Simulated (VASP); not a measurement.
All values below come from PBE GGA, VASP's PBE PAW potentials (set 64) (plane waves; VASP).

A VASP calculation is set up with these files.

### KPOINTS
```
K-points
0
Gamma
  8 8 8
0 0 0
```

POSCAR:
```
MgSe
1
    0.0000000000     2.7521041350     2.7521041350
    2.7521041350     0.0000000000     2.7521041350
    2.7521041350     2.7521041350    -0.0000000000
Mg Se
1 1
Direct
  0.0000000000   0.0000000000   0.0000000000
  0.5000000000   0.5000000000   0.5000000000
```

**INCAR**
```
! general
SYSTEM =MgSe
PREC   =Accurate
ENCUT  =520   ! plane-wave cut-off (eV)
LREAL  =.FALSE.   ! projection in real space or not
LASPH  =.TRUE.

! electronic loop
EDIFF  =1E-6
NELM   =100   ! most electronic steps
ALGO   =Normal
LMAXMIX=4

! smearing
ISMEAR =0
SIGMA  =0.05   ! width (eV)

! functional
GGA    =PE   ! PBE

! ions
IBRION =2   ! conjugate gradients
NSW    =60
ISIF   =3   ! ions, shape and volume
EDIFFG =-0.01   ! ionic stop

! output
LWAVE  =.FALSE.
LCHARG =.FALSE.
```

POTCAR, in this order: Mg Se (PBE.64 set). Program: vasp_std.

The resulting files:

OUTCAR:
```
 ion  position               nearest neighbor table
   1  0.000  0.000  0.000-   2 2.75   2 2.75   2 2.75   2 2.75   2 2.75   2 2.75
   2  0.500  0.500  0.500-   1 2.75   1 2.75   1 2.75   1 2.75   1 2.75   1 2.75
  LATTYP: Found a face centered cubic cell.
 ALAT       =     5.5042082700
 Subroutine PRICEL returns:
 Original cell was already a primitive cell.
 Subroutine GETGRP returns: Found 48 space group operations
The static configuration has the point symmetry O_h .
The dynamic configuration has the point symmetry O_h .
 Subroutine INISYM returns: Found 48 space group operations
 Subroutine IBZKPT returns following result:
 Found     29 irreducible k-points:

 Following reciprocal coordinates:
            Coordinates               Weight
  0.000000  0.000000  0.000000      1.000000
  0.125000  0.000000  0.000000      8.000000
  0.250000  0.000000  0.000000      8.000000
  0.375000  0.000000  0.000000      8.000000
  0.500000  0.000000  0.000000      4.000000
  0.125000  0.125000  0.000000      6.000000
  0.250000  0.125000  0.000000     24.000000
  0.375000  0.125000  0.000000     24.000000
  0.500000  0.125000  0.000000     24.000000
 -0.375000  0.125000  0.000000     24.000000
 -0.250000  0.125000  0.000000     24.000000
 -0.125000  0.125000  0.000000     12.000000
  0.250000  0.250000  0.000000      6.000000
  0.375000  0.250000  0.000000     24.000000
  0.500000  0.250000  0.000000     24.000000
 -0.375000  0.250000  0.000000     24.000000
 -0.250000  0.250000  0.000000     12.000000
  0.375000  0.375000  0.000000      6.000000
  0.500000  0.375000  0.000000     24.000000
 -0.375000  0.375000  0.000000     12.000000
  0.500000  0.500000  0.000000      3.000000
  0.375000  0.250000  0.125000     24.000000
  0.500000  0.250000  0.125000     48.000000
 -0.375000  0.250000  0.125000     24.000000
  0.500000  0.375000  0.125000     24.000000
 -0.375000  0.375000  0.125000     48.000000
 -0.250000  0.375000  0.125000     24.000000
 -0.375000  0.500000  0.125000     12.000000
 -0.250000  0.500000  0.250000      6.000000
   k-points           NKPTS =     29   k-points in BZ     NKDIM =     29   number of bands    NBANDS=      8
   number of dos      NEDOS =    301   number of ions     NIONS =      2
   total plane-waves  NPLWV =  27000
   dimension x,y,z NGX =    30 NGY =   30 NGZ =   30
   dimension x,y,z NGXF=    60 NGYF=   60 NGZF=   60
   ions per type =               1   1
   PREC   = accura    normal or accurate (medium, high low for compatibility)
   ISTART =      0    job   : 0-new  1-cont  2-samecut
   ICHARG =      2    charge: 1-file 2-atom 10-const
   ISPIN  =      1    spin polarized calculation?
   LNONCOLLINEAR =      F non collinear calculations
   LSORBIT =      F    spin-orbit coupling
   INIWAV =      1    electr: 0-lowe 1-rand  2-diag
   ENCUT  =  520.0 eV  38.22 Ry    6.18 a.u.   7.24  7.24  7.24*2*pi/ulx,y,z
   NELM   =    100;   NELMIN=  2; NELMDL= -5     # of ELM steps
   EDIFF  = 0.1E-05   stopping-criterion for ELM
   LREAL  =      F    real-space projection
   NLSPLINE    = F    spline interpolate recip. space projectors
   LMAXMIX     =    4 max onsite mixed and CHGCAR
   VOSKOWN=      0    Vosko Wilk Nusair interpolation
   EDIFFG = -.1E-01   stopping-criterion for IOM
   NSW    =     60    number of steps for IOM
   NBLOCK =      1;   KBLOCK =     60    inner block; outer block
   IBRION =      2    ionic relax: 0-MD 1-quasi-New 2-CG
   NFREE  =      1    steps in history (QN), initial steepest desc. (CG)
   ISIF   =      3    stress and relaxation
   ISYM   =      2    0-nonsym 1-usesym 2-fastsym
   TEIN   =    0.0    initial temperature
   TEBEG  =    0.0;   TEEND  =   0.0 temperature during run
   SMASS  =  -3.00    Nose mass-parameter (am)
...
```

File OSZICAR:
```
       N       E                     dE             d eps       ncg     rms          rms(c)
DAV:   1     0.251361772391E+02    0.25136E+02   -0.35658E+03   464   0.799E+02
DAV:   2    -0.681760687044E+01   -0.31954E+02   -0.31406E+02   624   0.104E+02
DAV:   3    -0.779780304832E+01   -0.98020E+00   -0.98020E+00   512   0.247E+01
DAV:   4    -0.780200930645E+01   -0.42063E-02   -0.42063E-02   760   0.190E+00
DAV:   5    -0.780201186269E+01   -0.25562E-05   -0.25562E-05   544   0.301E-02    0.294E+00
DAV:   6    -0.753489754311E+01    0.26711E+00   -0.57043E-01   520   0.351E+00    0.186E+00
DAV:   7    -0.749102570921E+01    0.43872E-01   -0.23402E-01   592   0.241E+00    0.930E-01
DAV:   8    -0.749044927056E+01    0.57644E-03   -0.96373E-03   520   0.717E-01    0.206E-01
DAV:   9    -0.749041228234E+01    0.36988E-04   -0.13044E-04   640   0.858E-02    0.124E-01
DAV:  10    -0.749043272238E+01   -0.20440E-04   -0.17621E-04   552   0.744E-02    0.277E-02
DAV:  11    -0.749042713562E+01    0.55868E-05   -0.23703E-05   512   0.240E-02    0.103E-02
DAV:  12    -0.749042722523E+01   -0.89606E-07   -0.20758E-06   400   0.857E-03
   1 F= -.74904272E+01 E0= -.74904272E+01  d E =-.749043E+01
```

File OUTCAR:
```
------------------------ aborting loop because EDIFF is reached ----------------------------------------
  FORCE on cell =-STRESS in cart. coord.  units (eV):
  Direction    XX          YY          ZZ          XY          YZ          ZX
  --------------------------------------------------------------------------------------
  Total        0.0038235      0.0038235      0.0038235     -0.0000000      0.0000000     -0.0000000
  in kB        0.1469433      0.1469433      0.1469433     -0.0000000      0.0000000     -0.0000000
  external PRESSURE =       0.1469433 kB  Pullay stress =       0.0000000 kB
  volume of cell :       41.69
      direct lattice vectors                 reciprocal lattice vectors
     0.000000000  2.752104135  2.752104135    -0.181679172  0.181679172  0.181679172
     2.752104135  0.000000000  2.752104135     0.181679172 -0.181679172  0.181679172
     2.752104135  2.752104135  0.000000000     0.181679172  0.181679172 -0.181679172
 POSITION                                       TOTAL-FORCE (eV/Angst)
 -----------------------------------------------------------------------------------
      0.00000      0.00000      0.00000        -0.000000     -0.000000      0.000000
      2.75210      2.75210      2.75210         0.000000      0.000000      0.000000
 -----------------------------------------------------------------------------------
    total drift:                               -0.000000     -0.000000      0.000000
  FREE ENERGIE OF THE ION-ELECTRON SYSTEM (eV)
  ---------------------------------------------------
  free  energy   TOTEN  =        -7.4904272252 eV

  energy  without entropy=       -7.4904272252  energy(sigma->0) =       -7.49042723

 reached required accuracy - stopping structural energy minimisation
```
(Selected blocks of OUTCAR.)

File OUTCAR:
```
 val. band max:        2.9854775005   @ k =   0.0000   0.0000   0.0000

 cond. band min:       4.7381347431   @ k =   0.5000   0.5000   0.0000


 Fermi energy:         3.1896177645

 k-point     1 :       0.0000    0.0000    0.0000
  band No.  band energies     occupation
      1      -9.8001      2.00000
      2       2.9855      2.00000
      3       2.9855      2.00000
      4       2.9855      2.00000
      5       5.3901      0.00000
      6      10.4066      0.00000
      7      10.4066      0.00000
      8      10.4066      0.00000

 k-point     2 :       0.1250    0.0000    0.0000
  band No.  band energies     occupation
      1      -9.6740      2.00000
      2       1.7855      2.00000
      3       2.8907      2.00000
      4       2.8907      2.00000
      5       6.3665      0.00000
      6      10.0730      0.00000
      7      10.6142      0.00000
      8      10.6142      0.00000

 k-point     3 :       0.2500    0.0000    0.0000
  band No.  band energies     occupation
      1      -9.3374      2.00000
      2       0.0464      2.00000
      3       2.6848      2.00000
      4       2.6848      2.00000
      5       7.0081      0.00000
      6      10.0136      0.00000
      7      10.0136      0.00000
      8      10.6010      0.00000

 k-point     4 :       0.3750    0.0000    0.0000
  band No.  band energies     occupation
      1      -8.9384      2.00000
      2      -1.2919      2.00000
      3       2.5044      2.00000
      4       2.5044      2.00000
      5       6.8774      0.00000
      6       9.2998      0.00000
      7       9.2998      0.00000
      8      11.4318      0.00000

 k-point     5 :       0.5000    0.0000    0.0000
  band No.  band energies     occupation
      1      -8.7467      2.00000
      2      -1.8087      2.00000
      3       2.4356      2.00000
      4       2.4356      2.00000
      5       6.7765      0.00000
      6       9.0471      0.00000
      7       9.0471      0.00000
...
```

The compound is MgSe in the rock salt structure. It was relaxed first. The start is the result of an earlier pass.
